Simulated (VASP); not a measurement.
Given:

```
SnS2
1.0
    1.83595    -3.17995     0.00000
    1.83595     3.17995     0.00000
    0.00000     0.00000     6.15640
Sn S
1 2
Direct
  0.00000   0.00000   0.00000
  0.33333   0.66667   0.23501
  0.66667   0.33333   0.76499
```

Computed with r2SCAN meta-GGA, VASP's PBE PAW potentials (set 64) (plane waves; VASP). Settings: 480 eV cut-off, 6×6×4 Γ-centred mesh, Gaussian smearing of 0.050 eV, potentials Sn_d S.

Task: Estimate the energy per atom (σ→0), largest force.

Result: 
```json
{
  "energy per atom (σ→0)": "-14.075 eV/atom",
  "largest_force": "0.164 eV/Å"
}
```

The compound is SnS2 in the 1T layered structure. This cell was strained or had an atom moved on purpose.
